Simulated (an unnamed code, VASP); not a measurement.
# Cross-check of SnI2 between VASP and the unnamed code, part 2 of 2

One calculation is typed for both programs; each brings its own data sets. How far apart do they land? The cell is generated by rule, not measured, and may not be a known phase. The cell is taken from a series of runs on this material, whose earlier steps may have relaxed, scaled, displaced or heated it; both programs get it as it stands.

VASP 6.6.1 and the unnamed code.

So far: The structure; VASP: relaxation of cell and atoms, r2SCAN.

The structure was built from a prototype and need not be the compound's stable phase.

## 3. The unnamed code: relaxation of cell and atoms, r2SCAN

Level of this step: the unnamed code beside VASP: Kohn-Sham DFT, plane waves, r2SCAN (unnamed code).

The unnamed code runs on its default PAW (the set named soft_2) files.

The same cell, functional and mesh now go to the unnamed code, which takes its cutoff from its data sets.

File input.yaml:

```yaml
crystal:
  lattice:
    - [4.4368068453, 0.0, 0.0]
    - [0.0, 8.1457048736, 0.0]
    - [0.0, 0.0, 7.507947841]
  atoms:
    - { symbol: Sn, position: [0.5, 0.0, 0.5833443347] }
    - { symbol: Sn, position: [0.0, 0.5, 0.4166556653] }
    - { symbol: I, position: [0.5, 0.7497995478, 0.2560407354] }
    - { symbol: I, position: [0.0, 0.2497995478, 0.7439592646] }
    - { symbol: I, position: [0.5, 0.2502004522, 0.2560407354] }
    - { symbol: I, position: [0.0, 0.7502004522, 0.7439592646] }
kpoints:
  mp_grid: { grid: [6, 4, 4] }
hamiltonian:
  xc: r2scan
scf:
  occupations: { method: fixed }
output:
  forces: true
  stress: true
  eigenvalues: true
relax:
  adjacent_minimum: "off"
  f_tol: 0.001
  max_steps: 60
  cell: { stress_tol: 0.01 }
```

Run with:

```sh
> dft run input.yaml --threads 4 --pin off --max-ram 7168MiB --backend cpu --events-out ev --progress --plain --runs-dir out
```

Numbers of over 12 decimals in the logs are rounded to 6 here.

The program printed:

```text
Engine: dft, aarch64-unknown-linux-gnu
Pseudopotentials: kind: paw
Pseudopotential: Sn, paw, valence charge 14, recommended cutoff 500 eV (meta_gga), Sn.paw
Pseudopotential: I, paw, valence charge 17, recommended cutoff 500 eV (meta_gga), I.paw
Functional definition: r2SCAN
  parameter k0 = 0.174
  parameter k1 = 0.065
  parameter a1 = 4.9479
  exchange = r2scan_x(k0 = k0, k1 = k1, a1 = a1)
  correlation = r2scan_c
Crystal: 6 atoms, lattice volume = 271.344 Å³
Basis set: ecut = 500 eV, 6847 PW (Γ), exchange–correlation on 144×240×240 points (64 copies of the dense FFT grid, shifted against one another)
Bands: 58, of which v1, the nominal top of the filled ones, is band 48 counted from 1 (47 counted from 0)
Symmetry: 8 space group operations
Space group: Pmmn (ITA 59), of the structure as read, at distance tolerance 6.5e-5 Å
k-points: 36 of 96
Non-local potential: Sn, projectors of the file, l = 0: 2, l = 1: 2, l = 2: 2, l = 3: 2
Non-local potential: I, projectors of the file, l = 0: 2, l = 1: 2, l = 2: 2, l = 3: 2
PAW form: soft (Blöchl's): semilocal exchange-correlation on the pseudo side does not see the compensation charge
PAW frozen core: Sn, regenerated for the run's functional (the file was generated under x = pbe(κ = 0.804, μ = 0.219515), c = pbe(β = 0.066725))
PAW frozen core: I, regenerated for the run's functional (the file was generated under x = pbe(κ = 0.804, μ = 0.219515), c = pbe(β = 0.066725))
PAW one-centre angular grid: Sn, 590 points (default); XC on 249 of its mesh's 2787 points in the sphere
PAW one-centre angular grid: I, 590 points (default); XC on 160 Gauss nodes
Initial density: superposition of atomic densities (neutral atoms: chi_scale 0, normalization atom), corrected by the library's trained network
Initial wavefunctions: pseudopotential atomic-orbital guess
Functional: x = r2scan, c = r2scan; τ floored in thin density (d = 2e-4 eV/Å³)
SCF iter   1: F=—  HF=-42192.062582 eV  |F-HF|=—  |Δ(HF+E_count)|=         —  Δρ=2.81e-3  dr2=3.16e-2  dr2_τ=3.27e-3  ethr=1.77e-3  ⟨swp⟩=5.2  Hψ=6829  notcnv=0  defer=285
preconditioner: auto → Resta (q_TF=auto, 2.294 Å⁻¹)  ε∞=3.1  [insulator: Δε(μ)=1.813 eV  Ē_g=9.333 eV  n_scr=58 (ndim 8)  ℏωp=13.5 eV  f_vac=0.200  ε∞_Penn≈3.1]
SCF iter   2: F=—  HF=-42192.077787 eV  |F-HF|=—  |Δ(HF+E_count)|=   1.52e-2  Δρ=1.38e-3  dr2=7.09e-3  dr2_τ=7.59e-5  ethr=3.29e-5  ⟨swp⟩=2.9  Hψ=3545  notcnv=0  defer=288
SCF iter   3: F=—  HF=-42192.077984 eV  |F-HF|=—  |Δ(HF+E_count)|=   1.97e-4  Δρ=4.00e-4  dr2=3.17e-4  dr2_τ=2.83e-5  ethr=7.38e-6  ⟨swp⟩=3.0  Hψ=3812  notcnv=0  defer=288
SCF iter   4: F=—  HF=-42192.077979 eV  |F-HF|=—  |Δ(HF+E_count)|=   5.37e-6  Δρ=1.54e-4  dr2=5.77e-5  dr2_τ=1.25e-6  ethr=3.30e-7  ⟨swp⟩=2.0  Hψ=3672  notcnv=0  defer=288
SCF iter   5: F=—  HF=-42192.078004 eV  |F-HF|=—  |Δ(HF+E_count)|=   2.48e-5  Δρ=3.15e-5  dr2=5.95e-6  dr2_τ=1.38e-7  ethr=6.01e-8  ⟨swp⟩=2.0  Hψ=2770  notcnv=0  defer=258
SCF iter   6: F=—  HF=-42192.078007 eV  |F-HF|=—  |Δ(HF+E_count)|=   2.74e-6  Δρ=1.17e-5  dr2=6.75e-7  dr2_τ=9.92e-9  ethr=6.20e-9  ⟨swp⟩=2.5  Hψ=3018  notcnv=0  defer=268
SCF iter   7: F=-42192.078007 eV  HF=-42192.078007 eV  |F-HF|=4.98e-8  |Δ(HF+E_count)|=   7.53e-7  Δρ=4.03e-6  dr2=8.58e-8  dr2_τ=1.33e-9  ethr=1.04e-10  ⟨swp⟩=16.8  Hψ=13217  notcnv=0
SCF 1 converged in 7 iterations: F = -42192.078007 eV  dr2 = 8.58e-8
  greatest PAW one-centre occupation: 0.999 electrons in one spin orbital (limit 2), on the I atom at site 5 (counted from 0), in its partial waves of l = 2
relax step   1: F+E_penalty+E_count = -42192.07800739 eV  Δ(F+E_penalty+E_count) = +0.000e0 eV  max|allowed force component| = 4.047e-3 eV/Å  Δτ_max = 0.0000 Å  P = +0.000 GPa  Ω = 271.344 Å³  (7 SCF iters, dr2 threshold 1.00e-7 eV, accepted)
[...]
relax step   7: F+E_penalty+E_count = -42192.07856511 eV  Δ(F+E_penalty+E_count) = -5.819e-6 eV  max|allowed force component| = 6.755e-4 eV/Å  Δτ_max = 0.0007 Å  P = +0.003 GPa  Ω = 271.262 Å³  energy of the carried Pulay correction = +7.753e-6 eV  (6 SCF iters, dr2 threshold 2.65e-10 eV, accepted)
[...]
relax step   8: F+E_penalty+E_count = -42192.07856355 eV  Δ(F+E_penalty+E_count) = +1.560e-6 eV  max|allowed force component| = 6.813e-4 eV/Å  Δτ_max = 0.0000 Å  P = +0.003 GPa  Ω = 271.262 Å³  stress off target by 4.11e-3 GPa  SCF on the basis re-selected at this cell (its energy is not comparable with the rows above)  (7 SCF iters)
basis re-selected at this cell: Δ(F+E_penalty+E_count) = +1.560e-6 eV, ΔP = +0.000 GPa vs the last step (what re-selecting the basis moved, of the pressure what is left beyond the Pulay correction that the steps carried, after the strain that the cell walked since its last selection, with what the two solves' SCF thresholds leave and, on support functions, any second-order correction that the steps lacked; it is no m [...]
SCF converged after 7 iterations
Free energy (F): -42192.078564 eV
Harris-Foulkes:  -42192.078564 eV  (|F-HF|=1.46e-11)
Internal energy: -42192.078564 eV  (E = F + TS)
E sigma→0 (E₀):  -42192.078564 eV
Fermi energy:    4.024693 eV
--- Per-component energies (eV) ---
  E_band       = -2020.612986
  E_kinetic    = 1119.986403
  E_local      = -11708.003333  (includes V_loc(G=0)·N_el)
  E_nonlocal   = -431.057970
  E_hartree    = 6068.216348
  E_xc         = -1233.537979
  E_vxc        = -767.220939  (∫ρ·V_xc dr)
  E_paw        = -27660.448209  (= ΣΔE_a)
  E_vpaw       = -2416.933760  (= ΣTr[D̂ρ^β])
  E_aug_tail   = -0.000118  (compensation charges beyond the density's cutoff)
  E_vtau       = 46.183987  (kinetic-family band-sum trace: ∫τ·v_τ [+ j·A + Jᵃ·Aᵃ] dr)
  E_ewald      = -8348.996558
  E_core_change = 1.762852  (= ΣΔE_core)
  E_smearing   = -0.000000  (= −TS)
  E_closure    = -0.000000  (closes the sum)
  Σ components = -42192.078564   (vs F -42192.078564, Δ=0.00e0)
--- Forces (eV/Å), atoms counted from 1 ---
  atom   1  Sn    -0.00000000    -0.00000000     0.00029537
  atom   2  Sn     0.00000000     0.00000000    -0.00029537
  atom   3  I      0.00000000     0.00068132    -0.00037905
  atom   4  I      0.00000000     0.00068132     0.00037905
  atom   5  I     -0.00000000    -0.00068132    -0.00037905
  atom   6  I     -0.00000000    -0.00068132     0.00037905
  max |Σ_I F_I| component: 8.67e-19 eV/Å
--- Stress (GPa, compression-positive) ---
        0.002073       0.000000       0.000000
        0.000000       0.003970       0.000000
        0.000000       0.000000       0.004112
  P = ⅓ Tr σ = 0.0034 GPa (0.034 kbar)
--- Band table (eV; the first three rows and the last of 36) ---
  k-point 0: bands = [... 44 lower, 3.0927, 3.2501, 3.2677, 3.3318, 5.8356, 6.8391, 7.1811, 7.6211, ... 6 higher]
  k-point 1: bands = [... 44 lower, 3.1866, 3.2054, 3.2088, 3.3408, 5.8220, 6.8274, 7.2280, 7.7368, ... 6 higher]
  k-point 2: bands = [... 44 lower, 3.1155, 3.1550, 3.3051, 3.5140, 5.8117, 6.8179, 7.2766, 7.6793, ... 6 higher]
  k-point 35: bands = [... 44 lower, 2.6696, 2.6696, 3.3810, 3.3810, 6.7464, 6.7464, 7.4448, 7.4448, ... 6 higher]
--- Relaxed structure (7 steps of the walk, 6 accepted, 1 SCFs on fresh bases) ---
  F+E_penalty+E_count = -42192.07856355 eV   max|allowed force component| = 6.813e-4 eV/Å   (the final SCF, on the basis selected at the relaxed cell)
  cell:  # Å, volume = 271.2620 Å³
    - [4.399661, 0, 0]
    - [0, 8.156084, 0]
    - [0, 0, 7.559414]
  atoms:
    - { symbol: Sn, position: [0.500000, 0, 0.583130] }
    - { symbol: Sn, position: [0, 0.500000, 0.416870] }
    - { symbol: I, position: [0.500000, 0.749397, 0.255922] }
    - { symbol: I, position: [0, 0.249397, 0.744078] }
    - { symbol: I, position: [0.500000, 0.250603, 0.255922] }
    - { symbol: I, position: [0, 0.750603, 0.744078] }
```

Elapsed: 2.7 min, on 4 threads of Arm Neoverse V1, shared host; peak memory 1.5 GiB.

Reading the cycles: dr2 is the Hartree energy of the density residual (eV), the measure of convergence; HF is the Harris–Foulkes estimate of the energy, which meets the free energy F at convergence.

## 4. Comparison

Known differences besides the potentials themselves: VASP keeps PBE cores, the unnamed code makes them for the functional; fixed occupations in the unnamed code, narrow Gaussian smearing in VASP; the data sets hold 96 valence electrons in the unnamed code (on its default PAW (the set named soft_2) files) and 56 in VASP; the cutoff is 500 eV in the unnamed code and 550 eV in VASP; the unnamed code adds a Pulay correction to the stress that steers its cell, VASP none. Total energies have different zeros and are not compared.

Both answers:

```
                                         quantity  unnamed   VASP  difference
                                      volume (Å³)  271.26  270.42     +0.31 %
edge a after relaxation, in the typed setting (Å)   4.400   4.397     +0.05 %
edge b after relaxation, in the typed setting (Å)   8.156   8.150     +0.07 %
edge c after relaxation, in the typed setting (Å)   7.559   7.546     +0.18 %
```

## 5. Results

```yaml
difference_in_volume_relaxation_of_cell_and_atoms_r2scan: 0.31 %
```

In words: The difference in volume is 0.31 % (relaxation of cell and atoms, r2SCAN), within the 1.2 % picked in this series as the mark of a large difference, as far as the stopping tolerances let one tell. The data sets hold unlike numbers of valence electrons (96 in the unnamed code and 56 in VASP), so part of the differences may come from the potentials. How closely two codes agree says nothing of how well the functional describes the real material.

[Lines on the potential files, build, host, timing and source positions are cut from VASP's logs without a mark.]

[Logs are printed without paths, hosts, clocks, repeated set-up lines and the standing remarks that a program may print on its own settings, such as how far it seeks lower states.]

[Hosts, paths, dates, database ids (printed as entryN), source tags and the programs' standing remarks are cut or masked in the printed files.]

[VASP runs that did not converge can be left out without a line of their own.]
